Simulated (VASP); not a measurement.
# TeAs (Fm-3m) in VASP: further runs

TeAs is run at these levels: r2SCAN; tasks: single point.

All numbers are computed with VASP 6.6.1; they aren't measurements. Logs are shortened: lines on timing, memory, paths and dates and some standing lists are left out, and cuts for length are marked.

## (1) The cell of the first run

Symmetry: Fm-3m, No. 225, cubic system. The conventional cell has a = 5.427 Å, b = 5.427 Å, c = 5.427 Å, α = 90.00°, β = 90.00°, γ = 90.00°. Te (site symmetry m-3m) has 6 As at 2.71 Å within 3.6 Å. As (site symmetry m-3m) has 6 Te at 2.71 Å within 3.6 Å.

## (2) Single point, r2SCAN

The input, POSCAR:

```
TeAs
1.0
    0.0000000000      2.7132831671      2.7132831671
    2.7132831671      0.0000000000      2.7132831671
    2.7132831671      2.7132831671      0.0000000000
Te As
1 1
Direct
    0.0000000000      0.0000000000      0.0000000000
    0.5000000000      0.5000000000      0.5000000000
```

The input, INCAR.step1:

```
ALGO = Normal
EDIFF = 1E-5
ENCUT = 550
GGA = PE
GGA_COMPAT = F
ISMEAR = 1
LASPH = T
LCHARG = F
LREAL = F
LWAVE = T
NBANDS = 12
NELM = 120
PREC = Accurate
SIGMA = 0.05
```

The input, INCAR.step2:

```
ALGO = Normal
EDIFF = 1E-6
ENCUT = 550
GGA_COMPAT = F
ISIF = 2
ISMEAR = 1
ISTART = 1
LASPH = T
LCHARG = F
LMIXTAU = T
LREAL = F
LWAVE = F
METAGGA = R2SCAN
NBANDS = 12
NELM = 120
PREC = Accurate
SIGMA = 0.05
```

The input, KPOINTS:

```
k-points
0
Gamma
  6 6 6
```

Potentials or basis: VASP PAW PBE potentials, release 64 (Te, As).

Command:

```bash
$ cat potpaw_PBE.64/Te/POTCAR potpaw_PBE.64/As/POTCAR > POTCAR
$ cp INCAR.step1 INCAR
$ mpirun -np 1 vasp_std > vasp.out
$ cp INCAR.step2 INCAR
$ mpirun -np 1 vasp_std > vasp.out
```

OUTCAR:

```text
EDIFF = 1E-6
   ENCUT = 550
   ISIF = 2
   ISMEAR = 1
   ISTART = 1
   LASPH = T
   LREAL = F
   METAGGA = R2SCAN
   NELM = 120
   PREC = Accurate

 ion  position               nearest neighbor table
   1  0.000  0.000  0.000-   2 2.71   2 2.71   2 2.71   2 2.71   2 2.71   2 2.71
   2  0.500  0.500  0.500-   1 2.71   1 2.71   1 2.71   1 2.71   1 2.71   1 2.71

  LATTYP: Found a face centered cubic cell.
 ALAT       =     5.4265663342

  Lattice vectors:

 A1 = (   0.0000000000,   2.7132831671,   2.7132831671)
 A2 = (   2.7132831671,   0.0000000000,   2.7132831671)
 A3 = (   2.7132831671,   2.7132831671,   0.0000000000)

Analysis of symmetry for initial positions (statically):
=====================================================================
 Subroutine PRICEL returns:
 Original cell was already a primitive cell.

 Routine SETGRP: Setting up the symmetry group for a
 face centered cubic supercell.

 Subroutine GETGRP returns: Found 48 space group operations
 (whereof 48 operations were pure point group operations)
 out of a pool of 48 trial point group operations.

The static configuration has the point symmetry O_h .

Analysis of symmetry for dynamics (positions and initial velocities):
=====================================================================
 Subroutine PRICEL returns:
 Original cell was already a primitive cell.

 Routine SETGRP: Setting up the symmetry group for a
 face centered cubic supercell.

 Subroutine GETGRP returns: Found 48 space group operations
 (whereof 48 operations were pure point group operations)
 out of a pool of 48 trial point group operations.

The dynamic configuration has the point symmetry O_h .

 Subroutine INISYM returns: Found 48 space group operations
 (whereof 48 operations are pure point group operations),
 and found     1 'primitive' translations

----------------------------------------------------------------------------------------

                                     Primitive cell

  volume of cell :      39.9499

  direct lattice vectors                    reciprocal lattice vectors
     0.000000000  2.713283167  2.713283167    -0.184278591  0.184278591  0.184278591
     2.713283167  0.000000000  2.713283167     0.184278591 -0.184278591  0.184278591
     2.713283167  2.713283167  0.000000000     0.184278591  0.184278591 -0.184278591

  length of vectors
     3.837161853  3.837161853  3.837161853     0.319179883  0.319179883  0.319179883

  position of ions in fractional coordinates (direct lattice)
     0.000000000  0.000000000  0.000000000
     0.500000000  0.500000000  0.500000000

  ion indices of the primitive-cell ions
   primitive index   ion index
                 1           1
                 2           2

----------------------------------------------------------------------------------------

 KPOINTS: k-points

Automatic generation of k-mesh.
 Grid dimensions read from file:
 generate k-points for:    6    6    6

 Generating k-lattice:

  Cartesian coordinates                     Fractional coordinates (reciprocal lattice)
    -0.030713099  0.030713099  0.030713099     0.166666667  0.000000000  0.000000000
     0.030713099 -0.030713099  0.030713099     0.000000000  0.166666667  0.000000000
     0.030713099  0.030713099 -0.030713099     0.000000000  0.000000000  0.166666667

  Length of vectors
     0.053196647  0.053196647  0.053196647

  Shift w.r.t. Gamma in fractional coordinates (k-lattice)
     0.000000000  0.000000000  0.000000000

 Subroutine IBZKPT returns following result:
 ===========================================

 Found     16 irreducible k-points:

 Following reciprocal coordinates:
            Coordinates               Weight
  0.000000  0.000000  0.000000      1.000000
  0.166667  0.000000  0.000000      8.000000
  0.333333  0.000000  0.000000      8.000000
  0.500000  0.000000  0.000000      4.000000
  0.166667  0.166667  0.000000      6.000000
  0.333333  0.166667  0.000000     24.000000
[... 8 lines left out ...]
 -0.333333  0.333333  0.166667     24.000000
 -0.333333  0.500000  0.166667     12.000000
   k-points           NKPTS =     16   k-points in BZ     NKDIM =     16   number of bands    NBANDS=     12
   number of dos      NEDOS =    301   number of ions     NIONS =      2
   total plane-waves  NPLWV =  27000
   dimension x,y,z NGX =    30 NGY =   30 NGZ =   30
   dimension x,y,z NGXF=    60 NGYF=   60 NGZF=   60
   ions per type =               1   1
   NGX,Y,Z   is equivalent  to a cutoff of  13.00, 13.00, 13.00 a.u.
   NGXF,Y,Z  is equivalent  to a cutoff of  26.00, 26.00, 26.00 a.u.
 SYSTEM =  unknown system
   PREC   = accura    normal or accurate (medium, high low for compatibility)
   ISTART =      1    job   : 0-new  1-cont  2-samecut
   ICHARG =      0    charge: 1-file 2-atom 10-const
   ISPIN  =      1    spin polarized calculation?
   LNONCOLLINEAR =      F non collinear calculations
   LSORBIT =      F    spin-orbit coupling
   LASPH  =      T    aspherical Exc in radial PAW
   ENCUT  =  550.0 eV  40.42 Ry    6.36 a.u.   7.34  7.34  7.34*2*pi/ulx,y,z
   NELM   =    120;   NELMIN=  2; NELMDL=  0     # of ELM steps
   EDIFF  = 0.1E-05   stopping-criterion for ELM
   LREAL  =      F    real-space projection
   EDIFFG = 0.1E-04   stopping-criterion for IOM
   NSW    =      0    number of steps for IOM
   IBRION =     -1    ionic relax: 0-MD 1-quasi-New 2-CG
   NFREE  =      0    steps in history (QN), initial steepest desc. (CG)
   ISIF   =      2    stress and relaxation
   ISYM   =      2    0-nonsym 1-usesym 2-fastsym
   POTIM  = 0.5000    time-step for ionic-motion
   TEBEG  =    0.0;   TEEND  =   0.0 temperature during run
   PSTRESS=    0.0 pullay stress
   NELECT =      11.0000    total number of electrons
   NUPDOWN=      -1.0000    fix difference up-down
   EMIN   =  10.00;   EMAX   =-10.00  energy-range for DOS
   EFERMI =   0.00;   METHOD = LEGACY
   ISMEAR =     1;   SIGMA  =   0.05  broadening in eV -4-tet -1-fermi 0-gaus
   EFERMI_NEDOS =   21; number of points for ismear=-14 and -15
   IALGO  =     38    algorithm
   IMIX   =      4    mixing-type and parameters
     AMIX     =   0.40;   BMIX     =  1.00
     AMIX_MAG =   1.60;   BMIX_MAG =  1.00
  volume/ion in A,a.u.               =      19.97       134.80
  Fermi-wavevector in a.u.,A,eV,Ry     =   1.065043  2.012640 15.433324  1.134317
  Thomas-Fermi vector in A             =   2.200582
   LORBIT       =      0    0 simple, 1 ext, 2 COOP (PROOUT), +10 PAW based schemes
   METAGGA = R2SCAN    functional components
   LHFCALC =     F    Hartree Fock is set to
   AEXX    =    0.0000 exact exchange contribution
   IVDW    =     0    specifies the selected vdW correction
   LEPSILON=     F    determine dielectric tensor
   LRPA    =     F    only Hartree local field effects (RPA)
 non-spin polarized calculation
 Methfessel and Paxton  Order N= 1 SIGMA  =   0.05
  energy-cutoff  :      550.00
  volume of cell :       39.95
 maximum number of plane-waves:      1211
 NGX is ok and might be reduce to    30
   NGX = 15   NGY = 15   NGZ = 15

 number of electron      11.0000000 magnetization

 Free energy of the ion-electron system (eV)
  ---------------------------------------------------
  ext. energy  EPLUGINS =         0.00000000
  ---------------------------------------------------
  free energy    TOTEN  =       -39.03928392 eV

  energy without entropy =      -39.03926278  energy(sigma->0) =      -39.03927687

 E-fermi :  10.6886     XC(G=0): -11.5121

 val. band max:       10.0573994944   @ k =   0.5000   0.0000   0.0000
 cond. band min:      10.7191621231   @ k =   0.5000   0.1667   0.0000
 fundamental gap:      0.6617626286
 Fermi energy:        10.6886247500

 k-point     1 :       0.0000    0.0000    0.0000
  band No.  band energies     occupation
      1      -7.4120      2.00000
      2       4.7124      2.00000
      3       6.4566      2.00000
      4       6.4566      2.00000
      5       6.4566      2.00000
      6      13.2141      0.00000
      7      13.2141      0.00000
      8      13.2141      0.00000
      9      14.6718      0.00000
     10      14.6718      0.00000
     11      14.6718      0.00000
     12      17.3732      0.00000

 k-point     2 :       0.1667    0.0000    0.0000
  band No.  band energies     occupation
      1      -6.9899      2.00000
      2       2.2462      2.00000
      3       6.5278      2.00000
      4       6.5278      2.00000
      5       8.0066      2.00000
      6      11.5564     -0.00000
      7      11.5564     -0.00000
      8      12.2714      0.00000
      9      14.8144      0.00000
     10      15.4611      0.00000
     11      15.4611      0.00000
     12      19.6982      0.00000

 k-point     3 :       0.3333    0.0000    0.0000
  band No.  band energies     occupation
      1      -5.7354      2.00000
      2      -0.9263      2.00000
      3       6.8919      2.00000
      4       6.8919      2.00000
      5       8.8504      2.00000
      6       9.3985      2.00000
      7       9.3985      2.00000
      8      10.8192     -0.00139
      9      16.8303      0.00000
     10      17.6496      0.00000
     11      17.6496      0.00000
     12      23.7964      0.00000
[... 166 lines left out ...]
 k-point    15 :      -0.3333    0.3333    0.1667
  band No.  band energies     occupation
      1      -3.1140      2.00000
      2      -2.7059      2.00000
      3       2.9944      2.00000
      4       3.0088      2.00000
      5       8.7276      2.00000
      6       9.1072      2.00000
      7      15.1177      0.00000
      8      15.6343      0.00000
      9      16.0010      0.00000
     10      16.3041      0.00000
     11      22.1261      0.00000
     12      22.3054      0.00000

 k-point    16 :      -0.3333    0.5000    0.1667
  band No.  band energies     occupation
      1      -3.2703      2.00000
      2      -1.5587      2.00000
      3       1.4550      2.00000
      4       2.7875      2.00000
      5       6.6969      2.00000
      6      11.8359      0.00000
      7      13.2179      0.00000
      8      16.6175      0.00000
      9      17.5007      0.00000
     10      18.2733      0.00000
     11      22.2459      0.00000
     12      24.2168      0.00000

------------------------ aborting loop because EDIFF is reached ----------------------------------------

  FORCE on cell =-STRESS in cart. coord.  units (eV):
  Direction    XX          YY          ZZ          XY          YZ          ZX
  --------------------------------------------------------------------------------------
  -------------------------------------------------------------------------------------
  Total        7.5358666      7.5358666      7.5358666      0.0000000      0.0000000     -0.0000000
  in kB      302.2236366    302.2236366    302.2236366      0.0000000      0.0000000     -0.0000000
  external PRESSURE =     302.2236366 kB  Pullay stress =       0.0000000 kB

 VOLUME and BASIS-vectors are now :
 -----------------------------------------------------------------------------
  energy-cutoff  :      550.00
  volume of cell :       39.95
      direct lattice vectors                 reciprocal lattice vectors
     0.000000000  2.713283167  2.713283167    -0.184278591  0.184278591  0.184278591
     2.713283167  0.000000000  2.713283167     0.184278591 -0.184278591  0.184278591
     2.713283167  2.713283167  0.000000000     0.184278591  0.184278591 -0.184278591

 POSITION                                       TOTAL-FORCE (eV/Angst)
 -----------------------------------------------------------------------------------
      0.00000      0.00000      0.00000         0.000000     -0.000000     -0.000000
      2.71328      2.71328      2.71328        -0.000000      0.000000      0.000000
 -----------------------------------------------------------------------------------
    total drift:                               -0.000000     -0.000000      0.000000

  FREE ENERGIE OF THE ION-ELECTRON SYSTEM (eV)
  ---------------------------------------------------
  free  energy   TOTEN  =       -39.0392839172 eV

  energy  without entropy=      -39.0392627775  energy(sigma->0) =      -39.03927687
```

It took 24 s on 1 thread of Intel Xeon 6975P-C (Granite Rapids), shared host; peak memory 0.17 GiB.

Results:

```yaml
Free_energy: -39.0393 eV
Pressure: 30.2 GPa
Band_gap_on_the_k_mesh: zero (an odd number of electrons rules out a gap without spin polarisation)
```

Caveat: the cell stands under pressure; the PAW data sets were made with another functional, which shifts forces and pressure a little; spin-orbit coupling is left out, which moves the levels of the heavy elements.

## (3) Single point, r2SCAN

This run uses another cell than the first one, of 21.16 Å³/atom.

The input, POSCAR:

```
TeAs
1.0
    0.0000000000      2.7661112445      2.7661112445
    2.7661112445      0.0000000000      2.7661112445
    2.7661112445      2.7661112445      0.0000000000
Te As
1 1
Direct
    0.0000000000      0.0000000000      0.0000000000
    0.5000000000      0.5000000000      0.5000000000
```

The input, INCAR.step1:

```
PREC     = Accurate       # precision mode
ENCUT    = 550            # plane-wave cutoff, eV
ISMEAR   = 1              # smearing method
SIGMA    = 0.05           # smearing width, eV
LREAL    = False          # projectors in reciprocal space
LASPH    = True           # aspherical terms in the spheres
NELM     = 120            # most SCF steps
NBANDS   = 12             # bands
GGA      = PE             # functional
ALGO     = Normal         # electronic algorithm
EDIFF    = 1E-5           # SCF threshold, eV
LWAVE    = True           # write WAVECAR
LCHARG   = False          # write CHGCAR
GGA_COMPAT= False
```

The input, INCAR.step2:

```
PREC     = Accurate       # precision mode
ENCUT    = 550            # plane-wave cutoff, eV
EDIFF    = 1E-6           # SCF threshold, eV
ISMEAR   = 1              # smearing method
SIGMA    = 0.05           # smearing width, eV
LREAL    = False          # projectors in reciprocal space
LASPH    = True           # aspherical terms in the spheres
NELM     = 120            # most SCF steps
ALGO     = Normal         # electronic algorithm
ISIF     = 2              # what is computed and relaxed
LWAVE    = False          # write WAVECAR
LCHARG   = True           # write CHGCAR
METAGGA  = R2SCAN         # meta-GGA
LMIXTAU  = True         
LELF     = True           # ELF
LVHAR    = True         
NBANDS   = 12             # bands
ISTART   = 1            
GGA_COMPAT= False
```

The input, KPOINTS:

```
regular mesh
0
Gamma
  6 6 6
```

Potentials or basis: VASP PAW PBE potentials, release 64 (Te, As).

Command:

```bash
$ cat potpaw_PBE.64/Te/POTCAR potpaw_PBE.64/As/POTCAR > POTCAR
$ cp INCAR.step1 INCAR
$ mpirun -np 1 vasp_std > vasp.out
$ cp INCAR.step2 INCAR
$ mpirun -np 1 vasp_std > vasp.out
```

It took 26 s on 1 thread of Intel Xeon 6975P-C (Granite Rapids), shared host; peak memory 0.17 GiB.

The run converged. Its results:

```yaml
Free_energy: -39.4095 eV
Pressure: 20.1 GPa
Band_gap_on_the_k_mesh: zero (an odd number of electrons rules out a gap without spin polarisation)
```

Levels at points of the mesh, in eV from the Fermi level:
```tsv
k point	band 3	band 4	band 5	band 6	band 7	band 8
(0.00, 0.00, 0.00)	-4.03	-4.03	-4.03	2.39	2.39	2.39
(0.50, 0.00, 0.00)	-2.88	-2.88	-2.51	-2.51	-1.57	-0.72
(0.50, 0.50, 0.00)	-9.17	-6.52	-6.52	0.84	4.98	4.98
```

Caveat: the cell stands under pressure; the PAW data sets were made with another functional, which shifts forces and pressure a little; spin-orbit coupling is left out, which moves the levels of the heavy elements.

(Part 1 of 2 ends here.)
